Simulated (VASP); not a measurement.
Method: LDA (Ceperley-Alder, Perdew-Zunger), VASP's LDA PAW potentials (set 64) (plane waves; VASP).

VASP ran on this input.

### POSCAR
```
BN
1
    1.2626914989    -2.1870460443     0.0000000000
    1.2626914989     2.1870460443     0.0000000000
    0.0000000000    -0.0000000000     4.1782425447
B N
2 2
Direct
  0.6666670000   0.3333330000   0.5003026567
  0.3333330000   0.6666670000   0.0003026567
  0.6666670000   0.3333330000   0.8746973433
  0.3333330000   0.6666670000   0.3746973433
```

INCAR:
```
! general
SYSTEM   = BN
PREC     = Accurate
ENCUT    = 520
LREAL    = .FALSE.
LASPH    = .TRUE.   ! aspherical one-centre terms

! electronic loop
EDIFF    = 1E-8   ! SCF stop (eV)
NELM     = 100
ALGO     = Normal

! smearing
ISMEAR   = 0
SIGMA    = 0.01

! ions
IBRION   = 8   ! DFPT with symmetry
NSW      = 1

! output
LWAVE    = .FALSE.
LCHARG   = .FALSE.

! other
LEPSILON = .TRUE.
```

KPOINTS:
```
Automatic
0
G
  10 10 5
```

POTCAR, in this order: B N (LDA.64 set). Program: vasp_std.

Output

### OUTCAR
```


 HEAD OF MICROSCOPIC STATIC DIELECTRIC TENSOR (INDEPENDENT PARTICLE, excluding Hartree and local field effects)
 ------------------------------------------------------
           4.687843     0.000000     0.000000
           0.000000     4.687844     0.000000
           0.000000    -0.000000     4.837313
 ------------------------------------------------------

 MACROSCOPIC STATIC DIELECTRIC TENSOR (including local field effects in DFT)
 ------------------------------------------------------
           4.528593     0.000000     0.000000
          -0.000000     4.528594    -0.000000
          -0.000000    -0.000000     4.681372
 ------------------------------------------------------

 PIEZOELECTRIC TENSOR (including local field effects)  for field in x, y, z        (e  Angst)
          XX          YY          ZZ          XY          YZ          ZX
  --------------------------------------------------------------------------------
  x     0.00000     0.00000    -0.00000     0.00000     0.00000     0.88850
  y     0.00000     0.00000     0.00000     0.00000     0.88850     0.00000
  z     0.73217     0.73217    -1.51020     0.00000     0.00000     0.00000

 PIEZOELECTRIC TENSOR (including local field effects)  for field in x, y, z        (C/m^2)
          XX          YY          ZZ          XY          YZ          ZX
  --------------------------------------------------------------------------------
  x     0.00000     0.00000    -0.00000     0.00000     0.00000     0.61687
  y     0.00000     0.00000     0.00000     0.00000     0.61687     0.00000
  z     0.50833     0.50833    -1.04850     0.00000     0.00000     0.00000

 BORN EFFECTIVE CHARGES (including local field effects) (in |e|, cummulative output)
 ---------------------------------------------------------------------------------
 ion    1
    1     1.81021     0.00000     0.00000
    2     0.00000     1.81021     0.00000
    3     0.00000     0.00000     1.90493
 ion    2
    1     1.81021     0.00000     0.00000
    2     0.00000     1.81021    -0.00000
    3    -0.00000    -0.00000     1.90493
 ion    3
    1    -1.81021     0.00000     0.00000
    2     0.00000    -1.81021     0.00000
    3     0.00000     0.00000    -1.90493
 ion    4
    1    -1.81021     0.00000     0.00000
    2     0.00000    -1.81021     0.00000
    3    -0.00000    -0.00000    -1.90493

   1 f  =   34.001342 THz   213.636734 2PiTHz 1134.162695 cm-1   140.618189 meV

   2 f  =   32.380416 THz   203.452153 2PiTHz 1080.094413 cm-1   133.914580 meV

   3 f  =   32.380413 THz   203.452133 2PiTHz 1080.094307 cm-1   133.914566 meV

   4 f  =   31.405868 THz   197.328886 2PiTHz 1047.586981 cm-1   129.884173 meV

   5 f  =   29.512887 THz   185.434937 2PiTHz  984.443937 cm-1   122.055437 meV

   6 f  =   29.458053 THz   185.090408 2PiTHz  982.614889 cm-1   121.828664 meV

   7 f  =   29.458050 THz   185.090390 2PiTHz  982.614793 cm-1   121.828653 meV

   8 f  =   14.257218 THz    89.580743 2PiTHz  475.569607 cm-1    58.963090 meV

   9 f  =   14.257217 THz    89.580735 2PiTHz  475.569560 cm-1    58.963084 meV

  10 f/i=    0.000549 THz     0.003449 2PiTHz    0.018308 cm-1     0.002270 meV

  11 f/i=    0.000549 THz     0.003449 2PiTHz    0.018308 cm-1     0.002270 meV

  12 f/i=    0.002275 THz     0.014293 2PiTHz    0.075878 cm-1     0.009408 meV

 MACROSCOPIC STATIC DIELECTRIC TENSOR IONIC CONTRIBUTION
 ------------------------------------------------------
           1.963565     0.000000    -0.000000
           0.000000     1.963566     0.000000
          -0.000000     0.000000     2.311525
 ------------------------------------------------------

 ELASTIC MODULI CONTR FROM IONIC RELAXATION (kBar)
 Direction    XX          YY          ZZ          XY          YZ          ZX
 --------------------------------------------------------------------------------
 XX        -164.7855    125.3320     14.9319     -0.0000     -0.0000      0.0000
 YY         125.3320   -164.7856     14.9319      0.0000     -0.0000     -0.0000
 ZZ          14.9319     14.9319    -11.3025     -0.0000      0.0000     -0.0000
 XY          -0.0000      0.0000     -0.0000   -145.0588     -0.0000      0.0000
 YZ          -0.0000      0.0000      0.0000     -0.0000    -55.3040     -0.0000
 ZX           0.0000     -0.0000     -0.0000      0.0000     -0.0000    -47.2469
 --------------------------------------------------------------------------------

 PIEZOELECTRIC TENSOR IONIC CONTR  for field in x, y, z        (C/m^2)
          XX          YY          ZZ          XY          YZ          ZX
  --------------------------------------------------------------------------------
  x     0.00000    -0.00000    -0.00000     0.00000    -0.00000    -0.28660
  y    -0.00000     0.00000     0.00000    -0.00000    -0.31008    -0.00000
  z    -0.20093    -0.20093     0.15209     0.00000    -0.00000     0.00000
```
(Selected blocks of OUTCAR.)

### OUTCAR
```
 val. band max:        7.8530002290   @ k =   0.0000   0.0000   0.0000

 cond. band min:      12.9648323125   @ k =   0.3000   0.3000   0.0000


 Fermi energy:         7.9435683250

 k-point     1 :       0.0000    0.0000    0.0000
  band No.  band energies     occupation
      1     -12.6714      2.00000
      2      -8.3451      2.00000
      3      -3.3256      2.00000
      4       5.6692      2.00000
      5       5.6693      2.00000
      6       7.5577      2.00000
      7       7.8529      2.00000
      8       7.8530      2.00000
      9      16.1823      0.00000
     10      16.1823      0.00000
     11      16.4688      0.00000
     12      17.7495      0.00000

 k-point     2 :       0.1000    0.0000    0.0000
  band No.  band energies     occupation
      1     -12.4489      2.00000
      2      -8.1729      2.00000
      3      -3.1068      2.00000
      4       4.6930      2.00000
      5       5.2597      2.00000
      6       7.0498      2.00000
      7       7.3378      2.00000
      8       7.6203      2.00000
      9      15.8825      0.00000
     10      16.6207      0.00000
     11      16.8034      0.00000
     12      18.3963      0.00000

 k-point     3 :       0.2000    0.0000    0.0000
  band No.  band energies     occupation
      1     -11.7912      2.00000
      2      -7.6916      2.00000
      3      -2.4627      2.00000
      4       2.4965      2.00000
      5       4.3807      2.00000
      6       5.1746      2.00000
      7       6.6725      2.00000
      8       7.0207      2.00000
      9      15.3860      0.00000
     10      17.2304      0.00000
     11      17.5438      0.00000
     12      19.0562      0.00000

 k-point     4 :       0.3000    0.0000    0.0000
  band No.  band energies     occupation
      1     -10.7354      2.00000
      2      -7.0566      2.00000
      3      -1.4504      2.00000
      4       0.1583      2.00000
      5       2.9910      2.00000
      6       3.5186      2.00000
...
```

The compound is BN in the wurtzite structure, a metastable high-pressure form. It was relaxed first. Its conduction band minimum lies at K (1/3, 1/3, 0), which the 10 × 10 × 5 mesh misses, so the minimum printed at (0.3, 0.3, 0) is too high and the gap read from it too wide. By hexagonal symmetry the ionic YZ and ZX terms (piezoelectric -0.310 and -0.287 C/m², elastic -55 and -47 kBar) should be equal in size; their difference is a numerical error.
